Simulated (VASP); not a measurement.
An input for the unnamed code (written as the equivalent of a VASP run, and not itself run):

Unnamed-code input:
```yaml
crystal:
  lattice:
    - [4.2071400, 0.0000000, 0.0000000]
    - [-2.1035700, 3.6434900, 0.0000000]
    - [0.0000000, 0.0000000, 5.1889600]
  atoms:
    - { symbol: Al, position: [0.0000000, 0.0000000, 0.0000000] }
    - { symbol: Al, position: [0.3333330, 0.6666670, 0.6468300] }
    - { symbol: Al, position: [0.6666670, 0.3333330, 0.3531700] }
    - { symbol: Pt, position: [0.3333330, 0.6666670, 0.1661300] }
    - { symbol: Pt, position: [0.6666670, 0.3333330, 0.8338700] }
kpoints:
  mp_grid: { grid: [8, 8, 6] }
hamiltonian:
  xc: pbe
  dispersion: d3bj
  pseudopotentials: { kind: paw }
scf:
  occupations: { method: methfessel_paxton, width: 0.1 }
  max_iter: 100
output: { forces: true, stress: true, eigenvalues: true }
```

Q: Translate this input to VASP (INCAR, KPOINTS, POSCAR, choice of POTCAR).

A: One answer among several that fit: 
File POSCAR:
```
Al3Pt2
1
    4.2071400000     0.0000000000     0.0000000000
   -2.1035700000     3.6434900000     0.0000000000
    0.0000000000     0.0000000000     5.1889600000
Al Pt
3 2
Direct
  0.0000000000   0.0000000000   0.0000000000
  0.3333330000   0.6666670000   0.6468300000
  0.6666670000   0.3333330000   0.3531700000
  0.3333330000   0.6666670000   0.1661300000
  0.6666670000   0.3333330000   0.8338700000
```

### KPOINTS
```
Automatic
0
G
  8 8 6
0 0 0
```

INCAR:
```
SYSTEM = Al3Pt2
PREC = Accurate; ENCUT = 400; LREAL = .FALSE.
LASPH = .TRUE.
EDIFF = 1E-6; NELM = 100; ALGO = Normal
LMAXMIX = 6
ISMEAR = 1; SIGMA = 0.1
GGA = PE; IVDW = 12
ISIF = 2
LWAVE = .FALSE.; LCHARG = .FALSE.
```

POTCAR, in this order: Al Pt (PBE.64 set). Program: vasp_std.

What does not carry over: each code has its own PAW files, so the cut-off isn't converted (ENCUT is set for VASP's; basis.ecutwfc is left out, and the unnamed code then takes the one that its files recommend); the unnamed code stops its SCF on the density residual and VASP on the energy change (EDIFF).

The structure comes from a computed database's Al3Pt2 entry (P-3m1); how it stands against other phases isn't given here. The cell was not relaxed at this level. The run is one of a series of settings (IVDW = 12 against the base run), some of them coarse on purpose.
